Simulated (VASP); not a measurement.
Calculation: PBE GGA, VASP's PBE PAW potentials (set 64) (plane waves; VASP).

The input files of a VASP run:

**POSCAR**
```
TiSe2
1
    3.5433350000     0.0000000000     0.0000000000
   -1.7716680000     3.0686190000     0.0000000000
    0.0000000000     0.0000000000    16.9400230000
Ti Se
1 2
Direct
  0.0000000000   0.0000000000   0.5000000000
  0.3333330000   0.6666670000   0.5867770000
  0.6666670000   0.3333330000   0.4132230000
```

**INCAR**
```
ALGO  =  Normal
EDIFF  =  1E-6
ENCUT  =  345
GGA  =  PE
ISIF  =  2
ISMEAR  =  0
LASPH  =  .TRUE.
LCHARG  =  .FALSE.
LMAXMIX  =  4
LREAL  =  .FALSE.
LWAVE  =  .FALSE.
NELM  =  100
PREC  =  Accurate
SIGMA  =  0.136
SYSTEM  =  TiSe2
```

File KPOINTS:
```
Automatic mesh
0
Gamma
6 6 1
0 0 0
```

POTCAR, in this order: Ti_sv Se (PBE.64 set). Program: vasp_std.

The run wrote:

File OSZICAR:
```
       N       E                     dE             d eps       ncg     rms          rms(c)
DAV:   1     0.143705056505E+03    0.14371E+03   -0.10271E+04   272   0.934E+02
DAV:   2    -0.186335286088E+01   -0.14557E+03   -0.14470E+03   288   0.255E+02
DAV:   3    -0.202726504144E+02   -0.18409E+02   -0.18295E+02   400   0.822E+01
DAV:   4    -0.211331903780E+02   -0.86054E+00   -0.85990E+00   312   0.163E+01
DAV:   5    -0.211830398922E+02   -0.49850E-01   -0.49848E-01   360   0.285E+00    0.128E+01
DAV:   6    -0.194731770868E+02    0.17099E+01   -0.40856E+01   304   0.485E+01    0.110E+01
DAV:   7    -0.185972721843E+02    0.87590E+00   -0.28962E+01   312   0.370E+01    0.564E+00
DAV:   8    -0.181595692480E+02    0.43770E+00   -0.51946E+00   280   0.172E+01    0.190E+00
DAV:   9    -0.181171862360E+02    0.42383E-01   -0.26691E-01   272   0.434E+00    0.688E-01
DAV:  10    -0.181134576068E+02    0.37286E-02   -0.40591E-02   312   0.134E+00    0.203E-01
DAV:  11    -0.181130316343E+02    0.42597E-03   -0.28206E-03   256   0.414E-01    0.116E-01
DAV:  12    -0.181126114272E+02    0.42021E-03   -0.16108E-03   312   0.262E-01    0.338E-02
DAV:  13    -0.181124940899E+02    0.11734E-03   -0.34042E-04   280   0.813E-02    0.185E-02
DAV:  14    -0.181124721609E+02    0.21929E-04   -0.22035E-04   248   0.674E-02    0.160E-02
DAV:  15    -0.181125588104E+02   -0.86650E-04   -0.40596E-05   280   0.426E-02    0.178E-02
DAV:  16    -0.181126066258E+02   -0.47815E-04   -0.74710E-05   336   0.587E-02    0.922E-03
DAV:  17    -0.181126708302E+02   -0.64204E-04   -0.12473E-05   272   0.222E-02    0.702E-03
DAV:  18    -0.181127148035E+02   -0.43973E-04   -0.72846E-06   248   0.141E-02    0.338E-03
DAV:  19    -0.181127507276E+02   -0.35924E-04   -0.43107E-06   224   0.821E-03    0.251E-03
DAV:  20    -0.181127542717E+02   -0.35441E-05   -0.26804E-07   176   0.225E-03    0.738E-04
DAV:  21    -0.181127592309E+02   -0.49592E-05   -0.46146E-07   176   0.180E-03    0.274E-04
DAV:  22    -0.181127596959E+02   -0.46501E-06   -0.29066E-08   120   0.830E-04
   1 F= -.18112760E+02 E0= -.18106964E+02  d E =-.115918E-01
```

OUTCAR:
```
------------------------ aborting loop because EDIFF is reached ----------------------------------------
  FORCE on cell =-STRESS in cart. coord.  units (eV):
  Direction    XX          YY          ZZ          XY          YZ          ZX
  --------------------------------------------------------------------------------------
  Total        1.1248472      1.1248478      2.6116556     -0.0000002      0.0000000      0.0000000
  in kB        9.7844164      9.7844220     22.7173310     -0.0000016      0.0000000      0.0000000
  external PRESSURE =      14.0953898 kB  Pullay stress =       0.0000000 kB
  volume of cell :      184.19
      direct lattice vectors                 reciprocal lattice vectors
     3.543335000  0.000000000  0.000000000     0.282219999  0.162939792  0.000000000
    -1.771668000  3.068619000  0.000000000     0.000000000  0.325879492  0.000000000
     0.000000000  0.000000000 16.940023000     0.000000000  0.000000000  0.059031797
  FREE ENERGIE OF THE ION-ELECTRON SYSTEM (eV)
  ---------------------------------------------------
  free  energy   TOTEN  =       -18.1127596959 eV

  energy  without entropy=      -18.1011678645  energy(sigma->0) =      -18.10696378
```
(Selected blocks of OUTCAR.)

At this cut-off the stress carries a Pulay error, which pulls relaxed volumes low. The cell holds a wide vacuum, so values per volume refer to the whole cell.

The cell is a sheet with vacuum, built from a generated structure.
